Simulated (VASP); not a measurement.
# Nb4GaSe8 with PBEsol: from relaxation to properties, part 3 of 4

What structure and properties does PBEsol give Nb4GaSe8, and how near are they to the measured ones? The start is a cell from a database of measured crystal structures.

VASP 6.6.1, plane waves and PAW; the level of theory is named at each step.

Still holding for the runs below: This run has no spin polarisation. Its electron count is odd, so without a moment it is a metal by construction.

So far. Step 3 (Second relaxation): It ends with a largest force of 0.005 eV/Å and a pressure of 0.00 GPa. The volume moved by under 0.01 %: the run met its threshold at the first step. Step 4 (Single point with fields (PBEsol)): In this run the pressure is 0.00 GPa, small enough to go on. The relaxed cell has a = 10.357 Å (conventional setting).

## 5. Bands along the symmetry lines (PBEsol)

Level of this step: PBEsol; plane waves and PAW (Nb_sv, Ga_d, Se) (VASP).

Levels along the symmetry lines show where the bands peak and cross; KPOINTS_OPT computes them in the converged potential.

INCAR

```
SYSTEM = Nb4GaSe8
PREC = Accurate
ENCUT = 400
EDIFF = 1E-06
NELM = 100
ISMEAR = 0
SIGMA = 0.05
LREAL = .FALSE.
ALGO = Normal
GGA = PS
NBANDS = 87
LASPH = .TRUE.
LORBIT = 11
LWAVE = .FALSE.
LCHARG = .FALSE.
KPAR = 8
```

POSCAR

```
Nb4GaSe8
1.0
    0.0000000000      5.1783004185      5.1783004185
    5.1783004185      0.0000000000      5.1783004185
    5.1783004185      5.1783004185      0.0000000000
Nb Ga Se
4 1 8
Direct
    0.3969568756      0.3969568756      0.3969568756
    0.8091293732      0.3969568756      0.3969568756
    0.3969568756      0.3969568756      0.8091293732
    0.3969568756      0.8091293732      0.3969568756
    0.0000000000      0.0000000000      0.0000000000
    0.6361104527      0.6361104527      0.6361104527
    0.0916686420      0.6361104527      0.6361104527
    0.6361104527      0.6361104527      0.0916686420
    0.6361104527      0.0916686420      0.6361104527
    0.1353141680      0.1353141680      0.1353141680
    0.5940574959      0.1353141680      0.1353141680
    0.1353141680      0.1353141680      0.5940574959
    0.1353141680      0.5940574959      0.1353141680
```

KPOINTS

```
Automatic mesh
0
Gamma
4 4 4
0 0 0
```

KPOINTS_OPT

```
Line mode
12
Line-mode
Reciprocal
  0.00000000   0.00000000   0.00000000 GAMMA
  0.50000000   0.00000000   0.50000000 X

  0.50000000   0.00000000   0.50000000 X
  0.50000000   0.25000000   0.75000000 W

  0.50000000   0.25000000   0.75000000 W
  0.37500000   0.37500000   0.75000000 K

  0.37500000   0.37500000   0.75000000 K
  0.00000000   0.00000000   0.00000000 GAMMA

  0.00000000   0.00000000   0.00000000 GAMMA
  0.50000000   0.50000000   0.50000000 L

  0.50000000   0.50000000   0.50000000 L
  0.62500000   0.25000000   0.62500000 U

  0.62500000   0.25000000   0.62500000 U
  0.50000000   0.25000000   0.75000000 W

  0.50000000   0.25000000   0.75000000 W
  0.50000000   0.50000000   0.50000000 L

  0.50000000   0.50000000   0.50000000 L
  0.37500000   0.37500000   0.75000000 K

  0.62500000   0.25000000   0.62500000 U
  0.50000000   0.00000000   0.50000000 X
```

Potentials, in the order of the species: Nb_sv, Ga_d and Se (PBE family, release 64).

Started as:

```sh
$ mpirun -np 8 vasp_std
```

What it wrote:

```text
[... set-up lines as in an earlier step ...]
 entering main loop
       N       E                     dE             d eps       ncg     rms          rms(c)
DAV:   1     0.110384370518E+04    0.11038E+04   -0.43936E+04  1472   0.114E+03
DAV:   2     0.654295005561E+02   -0.10384E+04   -0.95805E+03  1528   0.407E+02
DAV:   3    -0.795911241570E+02   -0.14502E+03   -0.13767E+03  1978   0.130E+02
DAV:   4    -0.925798835204E+02   -0.12989E+02   -0.12783E+02  2192   0.384E+01
DAV:   5    -0.933470944563E+02   -0.76721E+00   -0.76421E+00  2296   0.762E+00    0.177E+01
DAV:   6    -0.893477617891E+02    0.39993E+01   -0.86562E+00  2040   0.195E+01    0.681E+00
DAV:   7    -0.889678147571E+02    0.37995E+00   -0.17850E+00  1792   0.482E+00    0.415E+00
DAV:   8    -0.889270734905E+02    0.40741E-01   -0.46935E-01  2016   0.234E+00    0.167E+00
DAV:   9    -0.889253793218E+02    0.16942E-02   -0.54093E-02  2128   0.945E-01    0.521E-01
DAV:  10    -0.889257128853E+02   -0.33356E-03   -0.69730E-03  1944   0.361E-01    0.156E-01
DAV:  11    -0.889257499871E+02   -0.37102E-04   -0.81111E-04  1984   0.123E-01    0.633E-02
DAV:  12    -0.889258094026E+02   -0.59416E-04   -0.16234E-04  1712   0.472E-02    0.235E-02
DAV:  13    -0.889258103868E+02   -0.98422E-06   -0.18830E-05  2288   0.194E-02    0.115E-02
DAV:  14    -0.889258120622E+02   -0.16754E-05   -0.37274E-06  1480   0.732E-03    0.269E-03
DAV:  15    -0.889258121092E+02   -0.46986E-07   -0.17942E-07  1072   0.265E-03
   1 F= -.88925812E+02 E0= -.88920639E+02  d E =-.103456E-01
 Start KPOINTS_OPT (optional k-point list driver)
k-point batch [1-8\120]
       N       E                     dE             ncg
DAV:   1     0.103086842848E+04   -0.36750E+04     1486
DAV:   2    -0.709617136677E+04   -0.81270E+04     1536
DAV:   3    -0.823368370608E+04   -0.11375E+04     1962
DAV:   4    -0.833735007199E+04   -0.10367E+03     2208
DAV:   5    -0.834305286858E+04   -0.57028E+01     2232
DAV:   6    -0.834323027349E+04   -0.17740E+00     2148
DAV:   7    -0.834323580578E+04   -0.55323E-02     2048
DAV:   8    -0.834323615106E+04   -0.34528E-03     2147
DAV:   9    -0.834323616598E+04   -0.14927E-04     1808
DAV:  10    -0.834323616706E+04   -0.10791E-05     1321
DAV:  11    -0.834323616716E+04   -0.96867E-07     1040
[...]
k-point batch [113-120\120]
       N       E                     dE             ncg
DAV:   1     0.114164054963E+04   -0.14173E+05     1470
DAV:   2    -0.714413271708E+04   -0.82858E+04     1520
DAV:   3    -0.826957952668E+04   -0.11254E+04     1986
DAV:   4    -0.837469991567E+04   -0.10512E+03     2248
DAV:   5    -0.838022318870E+04   -0.55233E+01     2224
DAV:   6    -0.838040456647E+04   -0.18138E+00     2352
DAV:   7    -0.838040817395E+04   -0.36075E-02     2104
DAV:   8    -0.838040840301E+04   -0.22906E-03     2192
DAV:   9    -0.838040841313E+04   -0.10118E-04     1848
DAV:  10    -0.838040841381E+04   -0.68362E-06     1360
```

Run time: 2.6 min. Hardware: 8 MPI ranks of Intel Xeon 6975P-C (Granite Rapids), shared host; peak memory 3.6 GiB.

OUTCAR, selected parts (step 5):

```text
   k-points           NKPTS =      8   k-points in BZ     NKDIM =      8   number of bands    NBANDS=     87

   NELECT =     113.0000    total number of electrons

 E-fermi :   6.1619

 k-point     2 :       0.2500    0.0000    0.0000
  band No.  band energies     occupation
    ...
     52       4.5467      2.00000
     53       4.9239      2.00000
     54       4.9239      2.00000
     55       5.3913      2.00000
     56       5.3913      2.00000
     57       6.3492      0.00000
     58       6.3492      0.00000
     59       6.3544      0.00000
     60       7.0723      0.00000
     61       8.1327      0.00000
    ...

  Total       -0.0061179     -0.0061179     -0.0061179      0.0000000      0.0000000      0.0000000
  in kB       -0.0352955     -0.0352955     -0.0352955      0.0000000      0.0000000      0.0000000
  external PRESSURE =      -0.0352955 kB  Pullay stress =       0.0000000 kB

 POSITION                                       TOTAL-FORCE (eV/Angst)
 -----------------------------------------------------------------------------------
      4.11112      4.11112      4.11112        -0.000003     -0.000003     -0.000003
      4.11112      6.24548      6.24548        -0.000003      0.000003      0.000003
      6.24548      6.24548      4.11112         0.000003      0.000003     -0.000003
      6.24548      4.11112      6.24548         0.000003     -0.000003      0.000003
      0.00000      0.00000      0.00000        -0.000000     -0.000000     -0.000000
      6.58794      6.58794      6.58794         0.002973      0.002973      0.002973
      6.58794      3.76866      3.76866         0.002973     -0.002973     -0.002973
      3.76866      3.76866      6.58794        -0.002973     -0.002973      0.002973
      3.76866      6.58794      3.76866        -0.002973      0.002973     -0.002973
      1.40139      1.40139      1.40139        -0.002461     -0.002461     -0.002461
      1.40139      3.77691      3.77691        -0.002461      0.002461      0.002461
      3.77691      3.77691      1.40139         0.002461      0.002461     -0.002461
      3.77691      1.40139      3.77691         0.002461     -0.002461      0.002461
 -----------------------------------------------------------------------------------
    total drift:                                0.000001      0.000001      0.000000

  FREE ENERGIE OF THE ION-ELECTRON SYSTEM (eV)
  ---------------------------------------------------
  free  energy   TOTEN  =       -88.9258121092 eV

  energy  without entropy=      -88.9154664989  energy(sigma->0) =      -88.92063930

[... 10 parts as in an earlier step ...]

[... 6 further parts left out ...]
```

Spin-orbit coupling is off here; it would split degenerate levels.

Numbers from this step:

* bands: 87
* pressure: -0.003530 GPa

The electronic bands at the labelled points (eV, zero at the Fermi level; # counts the bands kept):

```csv
point,#25,#26,#27,#28,#29,#30,#31,#32
Γ,-0.97,-0.97,-0.97,0.10,0.10,0.10,0.71,2.23
0.45 of the way,-1.32,-0.85,-0.69,-0.06,0.29,0.29,1.17,2.04
X,-1.48,-0.50,-0.47,-0.24,0.36,0.36,1.32,1.81
0.45 of the way,-1.22,-0.53,-0.49,-0.15,0.30,0.34,1.43,1.84
W,-1.03,-0.60,-0.49,-0.03,0.19,0.30,1.64,1.91
0.55 of the way,-1.11,-0.58,-0.50,-0.05,0.23,0.30,1.54,1.88
K,-1.20,-0.55,-0.53,-0.07,0.27,0.29,1.48,1.86
0.55 of the way,-1.25,-0.75,-0.74,0.14,0.17,0.28,1.02,1.95
Γ,-0.97,-0.97,-0.97,0.10,0.10,0.10,0.71,2.23
0.45 of the way,-1.21,-0.79,-0.79,0.18,0.18,0.19,0.90,2.00
L,-1.51,-0.66,-0.66,0.15,0.21,0.21,0.94,1.94
0.45 of the way,-1.31,-0.64,-0.61,0.08,0.21,0.25,1.19,1.92
U,-1.20,-0.55,-0.53,-0.07,0.27,0.29,1.48,1.86
0.45 of the way,-1.11,-0.58,-0.50,-0.05,0.23,0.30,1.54,1.88
W,-1.03,-0.60,-0.49,-0.03,0.19,0.30,1.64,1.91
0.45 of the way,-1.18,-0.64,-0.56,0.04,0.19,0.28,1.35,1.92
L,-1.51,-0.66,-0.66,0.15,0.21,0.21,0.94,1.94
0.45 of the way,-1.31,-0.64,-0.61,0.08,0.21,0.25,1.19,1.92
K,-1.20,-0.55,-0.53,-0.07,0.27,0.29,1.48,1.86
jump to U,-1.20,-0.55,-0.53,-0.07,0.27,0.29,1.48,1.86
0.55 of the way,-1.33,-0.50,-0.49,-0.19,0.34,0.34,1.38,1.82
X,-1.48,-0.50,-0.47,-0.24,0.36,0.36,1.32,1.81
```

Of the projections kept (Nb, Ga, Se), the largest for each band there; the rest of the weight can lie on other orbitals:

```csv
point,#25,#26,#27,#28,#29,#30,#31,#32
Γ,Se 0.82,Se 0.82,Se 0.82,Nb 0.87,Nb 0.87,Nb 0.87,Se 0.45,Nb 0.75
X,Nb 0.71,Nb 0.83,Nb 0.70,Nb 0.85,Nb 0.84,Nb 0.84,Nb 0.83,Nb 0.83
W,Nb 0.56,Nb 0.80,Nb 0.80,Nb 0.89,Nb 0.82,Nb 0.85,Nb 0.69,Nb 0.75
K,Nb 0.61,Nb 0.74,Nb 0.83,Nb 0.87,Nb 0.85,Nb 0.83,Nb 0.71,Nb 0.85
Γ,Se 0.82,Se 0.82,Se 0.82,Nb 0.87,Nb 0.87,Nb 0.87,Se 0.45,Nb 0.75
L,Nb 0.72,Nb 0.81,Nb 0.81,Nb 0.81,Nb 0.88,Nb 0.88,Se 0.41,Nb 0.79
```

There is no gap at this level.

## 6. Total and projected DOS (PBEsol)

A density of states needs more k-points than a total energy; ISMEAR = -5 takes tetrahedra, and LORBIT projects the states on the PAW spheres. The mesh is finer than in the run before.

INCAR: that of step 5 with these lines changed.

```diff
@@ -5,3 +5,3 @@
 NELM = 100
-ISMEAR = 0
+ISMEAR = -5
 SIGMA = 0.05
@@ -16 +16,2 @@
 KPAR = 8
+NEDOS = 2001
```

POSCAR is that of step 5.

KPOINTS

```
Automatic mesh
0
Gamma
6 6 6
0 0 0
```

Started as:

```sh
$ mpirun -np 8 vasp_std
```

What it wrote:

```text
[... set-up lines as in an earlier step ...]
 entering main loop
       N       E                     dE             d eps       ncg     rms          rms(c)
DAV:   1     0.108953465956E+04    0.10895E+04   -0.43926E+04  2944   0.114E+03
DAV:   2     0.610189120870E+02   -0.10285E+04   -0.95163E+03  3072   0.399E+02
DAV:   3    -0.801008667929E+02   -0.14112E+03   -0.13386E+03  3972   0.128E+02
DAV:   4    -0.925646854343E+02   -0.12464E+02   -0.12249E+02  4368   0.372E+01
DAV:   5    -0.933397412584E+02   -0.77506E+00   -0.77181E+00  4600   0.769E+00    0.177E+01
DAV:   6    -0.893396714574E+02    0.40001E+01   -0.86935E+00  4145   0.196E+01    0.683E+00
DAV:   7    -0.889616823361E+02    0.37799E+00   -0.17741E+00  3568   0.482E+00    0.415E+00
DAV:   8    -0.889208499732E+02    0.40832E-01   -0.46985E-01  4120   0.234E+00    0.168E+00
DAV:   9    -0.889191083151E+02    0.17417E-02   -0.53621E-02  4168   0.949E-01    0.514E-01
DAV:  10    -0.889195015355E+02   -0.39322E-03   -0.72593E-03  3952   0.369E-01    0.155E-01
DAV:  11    -0.889195394833E+02   -0.37948E-04   -0.80248E-04  3904   0.123E-01    0.616E-02
DAV:  12    -0.889196014982E+02   -0.62015E-04   -0.15213E-04  3424   0.464E-02    0.238E-02
DAV:  13    -0.889196018352E+02   -0.33699E-06   -0.17579E-05  4456   0.188E-02    0.112E-02
DAV:  14    -0.889196032952E+02   -0.14600E-05   -0.39490E-06  2992   0.753E-03    0.285E-03
DAV:  15    -0.889196033650E+02   -0.69809E-07   -0.18663E-07  2080   0.277E-03
   1 F= -.88919603E+02 E0= -.88919603E+02  d E =0.000000E+00
 -----------------------------------------------------------------------------
|                                                                             |
|           W    W    AA    RRRRR   N    N  II  N    N   GGGG   !!!           |
|           W    W   A  A   R    R  NN   N  II  NN   N  G    G  !!!           |
|           W    W  A    A  R    R  N N  N  II  N N  N  G       !!!           |
|           W WW W  AAAAAA  RRRRR   N  N N  II  N  N N  G  GGG   !            |
|           WW  WW  A    A  R   R   N   NN  II  N   NN  G    G                |
|           W    W  A    A  R    R  N    N  II  N    N   GGGG   !!!           |
|                                                                             |
|     Tetrahedron method does not include variations of the Fermi             |
|     occupations, so forces and stress will be inaccurate. We suggest        |
|     using a different smearing scheme ISMEAR = 1 or 2 for metals in         |
|     relaxations.                                                            |
|                                                                             |
 -----------------------------------------------------------------------------
```

It took 39 s on 8 MPI ranks; peak memory 3.7 GiB; 5.1 min of CPU time.

Parts of OUTCAR (step 6):

```text
   k-points           NKPTS =     16   k-points in BZ     NKDIM =     16   number of bands    NBANDS=     87

   NELECT =     113.0000    total number of electrons

 E-fermi :   6.1916

 k-point     1 :       0.0000    0.0000    0.0000
  band No.  band energies     occupation
    ...
     52       5.0576      2.00000
     53       5.0576      2.00000
     54       5.1875      2.00000
     55       5.1875      2.00000
     56       5.1875      2.00000
     57       6.2609      0.00464
     58       6.2609      0.00000
     59       6.2609      0.00000
     60       6.8716      0.00000
     61       8.3926      0.00000
    ...

  Total       -0.0182038     -0.0182038     -0.0182038      0.0000000      0.0000000     -0.0000000
  in kB       -0.1050223     -0.1050223     -0.1050223      0.0000000      0.0000000     -0.0000000
  external PRESSURE =      -0.1050223 kB  Pullay stress =       0.0000000 kB

 POSITION                                       TOTAL-FORCE (eV/Angst)
 -----------------------------------------------------------------------------------
      4.11112      4.11112      4.11112        -0.001355     -0.001355     -0.001355
      4.11112      6.24548      6.24548        -0.001355      0.001355      0.001355
      6.24548      6.24548      4.11112         0.001355      0.001355     -0.001355
      6.24548      4.11112      6.24548         0.001355     -0.001355      0.001355
      0.00000      0.00000      0.00000         0.000000      0.000000      0.000000
      6.58794      6.58794      6.58794         0.001854      0.001854      0.001854
      6.58794      3.76866      3.76866         0.001854     -0.001854     -0.001854
      3.76866      3.76866      6.58794        -0.001854     -0.001854      0.001854
      3.76866      6.58794      3.76866        -0.001854      0.001854     -0.001854
      1.40139      1.40139      1.40139         0.001785      0.001785      0.001785
      1.40139      3.77691      3.77691         0.001785     -0.001785     -0.001785
      3.77691      3.77691      1.40139        -0.001785     -0.001785      0.001785
      3.77691      1.40139      3.77691        -0.001785      0.001785     -0.001785
 -----------------------------------------------------------------------------------
    total drift:                                0.000001      0.000001      0.000000

  FREE ENERGIE OF THE ION-ELECTRON SYSTEM (eV)
  ---------------------------------------------------
  free  energy   TOTEN  =       -88.9196033650 eV

  energy  without entropy=      -88.9196033650  energy(sigma->0) =      -88.91960337

[... 6 parts as in an earlier step ...]

[... 10 further parts left out ...]
```

With tetrahedra the forces and stress of a metal are not exact derivatives of the energy.

Numbers from this step:

```yaml
irreducible_k_points: 16
free_energy_toten: -88.9196 eV
fermi_energy: 6.192 eV
pressure: -0.01050 GPa
dos_at_the_fermi_level: 9.187 states/eV/cell
```

The density of states has structure finer than the step of the table below, so its rows give means over 0.5 eV, whole bins alone (the curve runs from -12.0 to 2.22 eV). Peaks (eV: height): total -3.03: 26.3, -0.65: 19.5, 0.26: 27.8, 1.87: 26.8; Se p -3.52: 6.61, -3.03: 9.99, -2.68: 7.18, -2.12: 7.72; Nb d -3.03: 4.90, -0.65: 10.5, 0.26: 17.2, 1.87: 15.2; Se s -3.52: 0.276, -3.03: 0.255, 1.38: 0.313, 1.87: 0.850; Ga p -4.01: 0.344, -3.03: 0.268, -2.68: 0.278, 1.87: 0.678.

States under -12.0 eV and over 2.2 eV are left out. Density of states against energy, zero at the Fermi level; means over each step; 7 of 9 lines; values in states/eV/cell:

```csv
energy (eV),total,Se p,Nb d,Se s,Ga p,Se d,Nb p
-8.5,0,0,0,0,0,0,0
-8.0,0.115,0.0279,0.00275,0.00227,1.4e-4,2.3e-4,2.3e-4
-7.5,1.09,0.261,0.0250,0.0392,0.00345,0.00307,0.00346
-7.0,2.78,0.637,0.0630,0.149,0.00799,0.0139,0.0102
-6.5,0.0241,0.00531,5.7e-4,0.00148,3.4e-5,1.4e-4,7.8e-5
-6.0,0.866,0.283,0.0670,0.00382,0.0186,0.00159,0.00268
-5.5,9.08,3.07,0.808,0.0672,0.168,0.0231,0.0724
-5.0,9.58,3.26,0.862,0.118,0.110,0.0358,0.0823
-4.5,8.56,2.97,0.881,0.122,0.0731,0.0383,0.112
-4.0,8.33,2.95,1.16,0.123,0.206,0.0487,0.0868
-3.5,12.5,4.63,2.00,0.157,0.146,0.0851,0.161
-3.0,18.2,6.99,3.18,0.172,0.191,0.133,0.304
-2.5,8.95,3.58,1.46,0.0741,0.0946,0.0705,0.169
-2.0,10.9,4.82,1.23,0.0686,0.104,0.0719,0.227
-1.5,7.83,2.96,1.64,0.0708,0.162,0.0674,0.0995
-1.0,2.93,0.627,1.21,0.0187,0.0259,0.0434,0.0170
-0.5,6.44,0.794,3.49,0.00829,0.00254,0.102,0.0284
0.0,9.22,0.668,5.66,0.0418,0.0843,0.180,0.0231
0.5,2.80,0.245,1.73,0.0165,0.0170,0.0414,0.00448
1.0,2.17,0.288,0.610,0.148,0.0660,0.0659,0.0121
1.5,1.87,0.162,0.848,0.121,0.0312,0.0466,0.00642
```

The finer mesh and the other smearing move the Fermi level by +0.03 eV from the 4×4×4 run, a small shift, which tests the Fermi level alone. Of the states within 0.3 eV of the Fermi level, the largest shares in the PAW spheres are Nb d 61 % and Se p 8 %. The rest lies in smaller channels or between the spheres.

[end of part 3 of 4]

[Lines on the potential files, build, host, timing and source positions are cut from VASP's logs without a mark.]

[Logs are printed without paths, hosts, clocks, repeated set-up lines and the standing remarks that a program may print on its own settings, such as how far it seeks lower states.]

[Hosts, paths, dates, database ids (printed as entryN), source tags and the programs' standing remarks are cut or masked in the printed files.]

[A measured line is paired with the nearest computed mode of its activity, which favours agreement.]

[In band tables of VASP the shares of atoms and orbitals are scaled to a sum of 1 inside the atoms' spheres.]
